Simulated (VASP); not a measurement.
# Ta2Bi2O (I4/mmm) in VASP: a series of runs

Runs on Ta2Bi2O. Level: PBE. Tasks: relaxation of cell and atoms.

Program: VASP 6.6.1. These are calculated values, not measurements. Logs are shortened: lines on timing, memory, paths and dates and some standing lists are left out, and cuts for length are marked.

### 1 Starting point

Symmetry: I4/mmm, No. 139, tetragonal system. Conventional cell: a = 3.597 Å, b = 3.597 Å, c = 15.320 Å, α = 90.00°, β = 90.00°, γ = 90.00°. Ta (site symmetry -4m2) is surrounded by 4 Ta at 2.54 Å and 4 Bi at 2.61 Å. Bi (site symmetry 4mm) is surrounded by 4 Ta at 2.61 Å. O (site symmetry 4/mmm) has 8 Bi at 3.20 Å and 4 O at 3.60 Å as nearest neighbours.

The cell was built by a generator and needn't be a form met in nature.

### 2 Relaxation of cell and atoms, PBE

File INCAR:

```
SYSTEM = Ta2Bi2O
PREC = Normal
ENCUT = 520
EDIFF = 1E-4
ISMEAR = 0
SIGMA = 0.15
LREAL = .FALSE.
LASPH = .TRUE.
NELM = 60
ALGO = Fast
ISIF = 3
LWAVE = .FALSE.
LCHARG = .FALSE.
GGA = PE
IBRION = 2
NSW = 24
EDIFFG = -0.08
```

File KPOINTS:

```
regular mesh
0
G
  5 5 5
  0 0 0
```

File POSCAR:

```
Ta2Bi2O
1.0
   -1.7984293000      1.7984293000      7.6600914200
    1.7984293000     -1.7984293000      7.6600914200
    1.7984293000      1.7984293000     -7.6600914200
Ta Bi O
2 2 1
Direct
    0.7500000000      0.2500000000      0.5000000000
    0.2500000000      0.7500000000      0.5000000000
    0.3734700100      0.3734700100      0.0000000000
    0.6265299900      0.6265299900      0.0000000000
    0.0000000000      0.0000000000      0.0000000000
```

Potentials or basis: VASP PAW PBE potentials, release 64 (Ta_pv, Bi_d, O).

Started as:

```sh
> cat potpaw_PBE.64/Ta_pv/POTCAR potpaw_PBE.64/Bi_d/POTCAR potpaw_PBE.64/O/POTCAR > POTCAR
> mpirun -np 1 vasp_std > vasp.out
```

OUTCAR:

```text
SYSTEM = Ta2Bi2O
   PREC = Normal
   ENCUT = 520
   EDIFF = 1E-4
   ISMEAR = 0
   LREAL = .FALSE.
   LASPH = .TRUE.
   NELM = 60
   ISIF = 3
   GGA = PE
   IBRION = 2
   NSW = 24
   EDIFFG = -0.08

 ion  position               nearest neighbor table
   1  0.750  0.250  0.500-   2 2.54   2 2.54   2 2.54   2 2.54   3 2.61   4 2.61   4 2.61   3 2.61

   2  0.250  0.750  0.500-   1 2.54   1 2.54   1 2.54   1 2.54   3 2.61   4 2.61   4 2.61   3 2.61

   3  0.373  0.373  0.000-   1 2.61   2 2.61   2 2.61   1 2.61   4 3.88
   4  0.627  0.627  0.000-   2 2.61   1 2.61   1 2.61   2 2.61   3 3.88
   5  0.000  0.000  0.000-

  LATTYP: Found a body centered tetragonal cell.
 ALAT       =     3.5968586000
 C/A-ratio  =     4.2593230771

  Lattice vectors:

 A1 = (  -1.7984293000,   1.7984293000,   7.6600914200)
 A2 = (   1.7984293000,  -1.7984293000,   7.6600914200)
 A3 = (   1.7984293000,   1.7984293000,  -7.6600914200)

Analysis of symmetry for initial positions (statically):
=====================================================================
 Subroutine PRICEL returns:
 Original cell was already a primitive cell.

 Routine SETGRP: Setting up the symmetry group for a
 body centered tetragonal supercell.

 Subroutine GETGRP returns: Found 16 space group operations
 (whereof 16 operations were pure point group operations)
 out of a pool of 16 trial point group operations.

The static configuration has the point symmetry D_4h.

Analysis of symmetry for dynamics (positions and initial velocities):
=====================================================================
 Subroutine PRICEL returns:
 Original cell was already a primitive cell.

 Routine SETGRP: Setting up the symmetry group for a
 body centered tetragonal supercell.

 Subroutine GETGRP returns: Found 16 space group operations
 (whereof 16 operations were pure point group operations)
 out of a pool of 16 trial point group operations.

The dynamic configuration has the point symmetry D_4h.

 Subroutine INISYM returns: Found 16 space group operations
 (whereof 16 operations are pure point group operations),
 and found     1 'primitive' translations

----------------------------------------------------------------------------------------

                                     Primitive cell

  volume of cell :      99.1016

  direct lattice vectors                    reciprocal lattice vectors
    -1.798429300  1.798429300  7.660091420     0.000000000  0.278020381  0.065273372
     1.798429300 -1.798429300  7.660091420     0.278020381  0.000000000  0.065273372
     1.798429300  1.798429300 -7.660091420     0.278020381  0.278020381  0.000000000

  length of vectors
     8.071288401  8.071288401  8.071288401     0.285580016  0.285580016  0.393180194

  position of ions in fractional coordinates (direct lattice)
     0.750000000  0.250000000  0.500000000
     0.250000000  0.750000000  0.500000000
     0.373470010  0.373470010  0.000000000
     0.626529990  0.626529990  0.000000000
     0.000000000  0.000000000  0.000000000

  ion indices of the primitive-cell ions
   primitive index   ion index
                 1           1
                 2           2
                 3           3
                 4           4
                 5           5

----------------------------------------------------------------------------------------

 KPOINTS: regular mesh

Automatic generation of k-mesh.
 Grid dimensions read from file:
 generate k-points for:    5    5    5

 Generating k-lattice:

  Cartesian coordinates                     Fractional coordinates (reciprocal lattice)
     0.000000000  0.055604076  0.013054674     0.200000000  0.000000000  0.000000000
     0.055604076  0.000000000  0.013054674     0.000000000  0.200000000  0.000000000
     0.055604076  0.055604076  0.000000000     0.000000000  0.000000000  0.200000000

  Length of vectors
     0.057116003  0.057116003  0.078636039

  Shift w.r.t. Gamma in fractional coordinates (k-lattice)
     0.000000000  0.000000000  0.000000000

 Subroutine IBZKPT returns following result:
 ===========================================

 Found     18 irreducible k-points:

 Following reciprocal coordinates:
            Coordinates               Weight
  0.000000  0.000000  0.000000      1.000000
  0.200000 -0.000000  0.000000      8.000000
  0.400000 -0.000000  0.000000      8.000000
  0.200000  0.200000  0.000000      8.000000
  0.400000  0.200000 -0.000000     16.000000
 -0.400000  0.200000 -0.000000     16.000000
[... 10 lines left out ...]
 -0.400000  0.400000  0.400000      4.000000
 -0.400000 -0.400000  0.400000      2.000000
   k-points           NKPTS =     18   k-points in BZ     NKDIM =     18   number of bands    NBANDS=     34
   number of dos      NEDOS =    301   number of ions     NIONS =      5
   total plane-waves  NPLWV = 110592
   dimension x,y,z NGX =    48 NGY =   48 NGZ =   48
   dimension x,y,z NGXF=    96 NGYF=   96 NGZF=   96
   ions per type =               2   2   1
   NGX,Y,Z   is equivalent  to a cutoff of   9.89,  9.89,  9.89 a.u.
   NGXF,Y,Z  is equivalent  to a cutoff of  19.77, 19.77, 19.77 a.u.
 SYSTEM =  Ta2Bi2O
   PREC   = normal    normal or accurate (medium, high low for compatibility)
   ISTART =      0    job   : 0-new  1-cont  2-samecut
   ICHARG =      2    charge: 1-file 2-atom 10-const
   ISPIN  =      1    spin polarized calculation?
   LNONCOLLINEAR =      F non collinear calculations
   LSORBIT =      F    spin-orbit coupling
   LASPH  =      T    aspherical Exc in radial PAW
   ENCUT  =  520.0 eV  38.22 Ry    6.18 a.u.  15.01 15.01 15.01*2*pi/ulx,y,z
   NELM   =     60;   NELMIN=  2; NELMDL= -5     # of ELM steps
   EDIFF  = 0.1E-03   stopping-criterion for ELM
   LREAL  =      F    real-space projection
   EDIFFG = -.8E-01   stopping-criterion for IOM
   NSW    =     24    number of steps for IOM
   IBRION =      2    ionic relax: 0-MD 1-quasi-New 2-CG
   NFREE  =      1    steps in history (QN), initial steepest desc. (CG)
   ISIF   =      3    stress and relaxation
   ISYM   =      2    0-nonsym 1-usesym 2-fastsym
   POTIM  = 0.5000    time-step for ionic-motion
   TEBEG  =    0.0;   TEEND  =   0.0 temperature during run
   PSTRESS=    0.0 pullay stress
   NELECT =      58.0000    total number of electrons
   NUPDOWN=      -1.0000    fix difference up-down
   EMIN   =  10.00;   EMAX   =-10.00  energy-range for DOS
   EFERMI =   0.00;   METHOD = LEGACY
   ISMEAR =     0;   SIGMA  =   0.15  broadening in eV -4-tet -1-fermi 0-gaus
   EFERMI_NEDOS =   21; number of points for ismear=-14 and -15
   IALGO  =     68    algorithm
   IMIX   =      4    mixing-type and parameters
     AMIX     =   0.40;   BMIX     =  1.00
     AMIX_MAG =   1.60;   BMIX_MAG =  1.00
  volume/ion in A,a.u.               =      19.82       133.75
  Fermi-wavevector in a.u.,A,eV,Ry     =   1.369380  2.587753 25.513661  1.875201
  Thomas-Fermi vector in A             =   2.495260
   LORBIT       =      0    0 simple, 1 ext, 2 COOP (PROOUT), +10 PAW based schemes
   GGA     = PE    functional components
   LHFCALC =     F    Hartree Fock is set to
   AEXX    =    0.0000 exact exchange contribution
   IVDW    =     0    specifies the selected vdW correction
   LEPSILON=     F    determine dielectric tensor
   LRPA    =     F    only Hartree local field effects (RPA)
 conjugate gradient relaxation of ions
 non-spin polarized calculation
 RMM-DIIS sequential band-by-band and
 Gauss-broadening in eV      SIGMA  =   0.15
  energy-cutoff  :      520.00
  volume of cell :       99.10
 maximum number of plane-waves:      2684
   NGX = 29   NGY = 29   NGZ = 29

--------------------------------------- Ionic step        1  -------------------------------------------

 number of electron      57.9999996 magnetization

 Free energy of the ion-electron system (eV)
  ---------------------------------------------------
  ext. energy  EPLUGINS =         0.00000000
  ---------------------------------------------------
  free energy    TOTEN  =       -27.53964980 eV

  energy without entropy =      -27.46258548  energy(sigma->0) =      -27.50111764

------------------------ aborting loop because EDIFF is reached ----------------------------------------

  FORCE on cell =-STRESS in cart. coord.  units (eV):
  Direction    XX          YY          ZZ          XY          YZ          ZX
  --------------------------------------------------------------------------------------
  -------------------------------------------------------------------------------------
  Total       23.8343814     23.8343814     31.5033883      0.0000000      0.0000000      0.0000000
  in kB      385.3308529    385.3308529    509.3158188      0.0000000      0.0000000      0.0000000
  external PRESSURE =     426.6591748 kB  Pullay stress =       0.0000000 kB
[... 26 lines left out ...]
--------------------------------------- Ionic step        2  -------------------------------------------

 number of electron      58.0000004 magnetization

------------------------ aborting loop EDIFF was not reached (unconverged)  ----------------------------

  FORCE on cell =-STRESS in cart. coord.  units (eV):
  Direction    XX          YY          ZZ          XY          YZ          ZX
  --------------------------------------------------------------------------------------
  -------------------------------------------------------------------------------------
  Total      -18.5300535    -18.5300535    -12.8070811      0.0000000      0.0000000      0.0000000
  in kB     -151.8640865   -151.8640865   -104.9611471      0.0000000      0.0000000      0.0000000
  external PRESSURE =    -136.2297733 kB  Pullay stress =       0.0000000 kB
[... 59 lines left out ...]
  FREE ENERGIE OF THE ION-ELECTRON SYSTEM (eV)
  ---------------------------------------------------
  free  energy   TOTEN  =       -24.1013505614 eV

  energy  without entropy=      -23.9639061436  energy(sigma->0) =      -24.03262835

 E-fermi :   3.3561     XC(G=0):  -9.6761

 val. band max:        3.3387210269   @ k =  -0.4000   0.4000   0.2000
 cond. band min:       3.3697740203   @ k =   0.4000   0.4000   0.0000
 fundamental gap:      0.0310529934
 Fermi energy:         3.3560530506

 k-point     1 :       0.0000    0.0000    0.0000
  band No.  band energies     occupation
      1     -31.2432      2.00000
      2     -31.2432      2.00000
      3     -31.0413      2.00000
      4     -30.8476      2.00000
      5     -30.4838      2.00000
      6     -30.4838      2.00000
[... 655 lines left out ...]
     33       6.9710      0.00000
     34       7.1011      0.00000

[... ionic steps 4 to 15 ...]

--------------------------------------- Ionic step       16  -------------------------------------------

 number of electron      58.0000030 magnetization

------------------------ aborting loop because EDIFF is reached ----------------------------------------
[... 73 lines left out ...]
--------------------------------------- Ionic step       18  -------------------------------------------

 number of electron      58.0000039 magnetization

 Free energy of the ion-electron system (eV)
  ---------------------------------------------------
  ext. energy  EPLUGINS =         0.00000000
  ---------------------------------------------------
  free energy    TOTEN  =       -33.23998784 eV

  energy without entropy =      -33.17254418  energy(sigma->0) =      -33.20626601

 E-fermi :   5.6421     XC(G=0): -10.7748

 val. band max:        5.6260445566   @ k =   0.4000   0.4000   0.0000
 cond. band min:       5.6432045276   @ k =  -0.4000   0.4000   0.2000
 fundamental gap:      0.0171599710
 Fermi energy:         5.6421294514

 k-point     1 :       0.0000    0.0000    0.0000
  band No.  band energies     occupation
      1     -29.1052      2.00000
      2     -29.1052      2.00000
      3     -28.5404      2.00000
      4     -28.0868      2.00000
      5     -27.5106      2.00000
      6     -27.5106      2.00000
[... 687 lines left out ...]
  FREE ENERGIE OF THE ION-ELECTRON SYSTEM (eV)
  ---------------------------------------------------
  free  energy   TOTEN  =       -33.2399878380 eV

  energy  without entropy=      -33.1725441814  energy(sigma->0) =      -33.20626601

 reached required accuracy - stopping structural energy minimisation
```

Wall time 41 min (1 thread of Intel Xeon Platinum 8488C (Sapphire Rapids), shared host); peak memory 0.38 GiB.

What came out:

| Property | Result |
| --- | --- |
| Free energy | -33.2400 eV |
| Relaxed volume | 22.62 Å³/atom |
| Relaxed cell | a = 8.802 Å, b = 8.802 Å, c = 8.802 Å, α = 155.96°, β = 155.96°, γ = 34.26° |
| Space group after relaxing (to 0.05 Å) | I4/mmm (No. 139) |
| Energy gained by relaxing | 1140.1 meV/atom |
| Ionic steps | 18 |
| Pressure after relaxing | -0.3 GPa |
| Largest force after relaxing | 0.013 eV/Å |
| Band gap on the k mesh | none (metal or under the smearing width) |

Forces on the atoms (eV/Å):
```
Ta   0.000  0.000  0.000
Ta   0.000  0.000  0.000
Bi   0.000  0.000  0.013
Bi   0.000  0.000 -0.013
O    0.000  0.000  0.000
```

Step by step:
```csv
step,energy change (eV),largest force (eV/Å),pressure (GPa),volume (Å³)
1,0.0000,9.8826,42.67,99.10
2,39.2770,0.8161,-13.62,195.49
3,3.4383,0.9805,-15.93,161.40
4,-4.3128,0.1953,-10.33,140.38
5,-4.8172,1.8168,-1.39,124.90
6,-4.8290,1.4672,-3.21,126.97
7,-4.8299,1.6012,-3.09,126.37
8,-5.2345,1.4460,-1.51,120.52
9,-5.3959,1.0110,4.74,110.13
10,-5.4537,1.2318,2.06,113.80
11,-5.6483,0.2833,-1.33,115.45
12,-5.6587,0.0343,-2.02,115.88
13,-5.6819,0.4457,1.10,111.04
14,-5.6960,0.1738,0.03,112.77
15,-5.6960,0.1602,-0.09,112.92
16,-5.6959,0.1595,-0.10,113.00
17,-5.6998,0.0304,-0.32,113.07
18,-5.7003,0.0130,-0.32,113.10
```

Final structure:
```
Ta Bi O
1.0
    -1.83343    1.83343    8.41153
     1.83343   -1.83343    8.41153
     1.83343    1.83343   -8.41153
Ta Bi O
2 2 1
Direct
  0.75000 0.25000 0.50000
  0.25000 0.75000 0.50000
  0.40648 0.40648 0.00000
  0.59352 0.59352 0.00000
  0.00000 0.00000 0.00000
```

Caveat: the k mesh is coarse (spacing up to 0.49 Å⁻¹), so the values aren't converged; spin-orbit coupling is left out, which moves the levels of the heavy elements; the relaxation stopped at a loose force limit of 0.08 eV/Å, so its end isn't a converged minimum.

### 3 Relaxation of cell and atoms, PBE

INCAR is that of step 2.

KPOINTS is that of step 2.

File POSCAR:

```
Ta2Bi2O
1.0
   -2.0500000000      2.0500000000      5.9000000000
    2.0500000000     -2.0500000000      5.9000000000
    2.0500000000      2.0500000000     -5.9000000000
Ta Bi O
2 2 1
Direct
    0.5000000000      0.0000000000      0.5000000000
    0.0000000000      0.5000000000      0.5000000000
    0.8300000000      0.8300000000      0.0000000000
    0.1700000000      0.1700000000      0.0000000000
    0.5000000000      0.5000000000      0.0000000000
```

Potentials or basis: VASP PAW PBE potentials, release 64 (Ta_pv, Bi_d, O).

Started as:

```sh
> cat potpaw_PBE.64/Ta_pv/POTCAR potpaw_PBE.64/Bi_d/POTCAR potpaw_PBE.64/O/POTCAR > POTCAR
> mpirun -np 1 vasp_std > vasp.out
```

It took 12 min on 1 thread of Intel Xeon Platinum 8488C (Sapphire Rapids), shared host; peak memory 0.29 GiB.

The run converged. Its results:

```yaml
Free_energy: -39.1391 eV
Relaxed_volume: 24.31 Å³/atom
Relaxed_cell: a = 7.726 Å, b = 7.726 Å, c = 7.726 Å, α = 149.06°, β = 149.06°, γ = 44.33°
Space_group_after_relaxing_to_0.05_Å: I4/mmm (No. 139)
Energy_gained_by_relaxing: 234.6 meV/atom
Ionic_steps: 17
Pressure_after_relaxing: 0.2 GPa
Largest_force_after_relaxing: 0.008 eV/Å
Band_gap_on_the_k_mesh: none (metal or under the smearing width)
```

Forces on the atoms (eV/Å):
```
Ta   0.000  0.000  0.000
Ta   0.000  0.000  0.000
Bi   0.000  0.000 -0.008
Bi   0.000  0.000  0.008
O    0.000  0.000  0.000
```

Stress tensor (GPa, compression positive):
```
 0.27  0.00  0.00
 0.00  0.27  0.00
 0.00  0.00 -0.09
```

Step by step:
```csv
step,energy change (eV),largest force (eV/Å),pressure (GPa),volume (Å³)
1,0.0000,2.0957,18.43,99.18
2,0.6138,1.6419,-15.68,135.60
3,-0.7812,0.0143,-1.67,112.98
4,-0.7835,0.0593,-1.14,112.35
5,-0.9580,0.5685,0.07,112.68
6,-0.9715,0.7608,0.54,112.74
7,-1.0232,0.6206,0.54,113.99
8,-1.1312,0.3670,0.46,117.68
9,-1.1094,0.2551,1.77,124.82
10,-1.1669,0.0866,0.98,120.64
11,-1.1151,0.1771,-3.60,126.45
12,-1.1727,0.1128,-0.15,122.03
13,-1.1727,0.0671,-0.29,122.11
14,-1.1727,0.1130,-0.47,122.06
15,-1.1620,0.2375,1.75,119.96
16,-1.1732,0.0813,0.07,121.64
17,-1.1732,0.0078,0.15,121.56
```

Final structure:
```
CELL_PARAMETERS angstrom
-2.06091 2.06091 7.15527
2.06091 -2.06091 7.15527
2.06091 2.06091 -7.15527
ATOMIC_POSITIONS crystal
Ta 0.50000 0.00000 0.50000
Ta 0.00000 0.50000 0.50000
Bi 0.84176 0.84176 0.00000
Bi 0.15824 0.15824 0.00000
O 0.50000 0.50000 0.00000
```

Levels at points of the mesh, in eV from the Fermi level:
| k point | band 26 | band 27 | band 28 | band 29 | band 30 | band 31 | band 32 | band 33 |
| --- | --- | --- | --- | --- | --- | --- | --- | --- |
| (0.00, 0.00, 0.00) | -2.32 | -1.14 | 0.60 | 0.74 | 1.30 | 1.30 | 1.65 | 1.65 |

Caveat: the k mesh is coarse (spacing up to 0.43 Å⁻¹), so the values aren't converged; the volume moved by over 15 % at a fixed basis, so the end points are rough; spin-orbit coupling is left out, which moves the levels of the heavy elements; the relaxation stopped at a loose force limit of 0.08 eV/Å, so its end isn't a converged minimum.
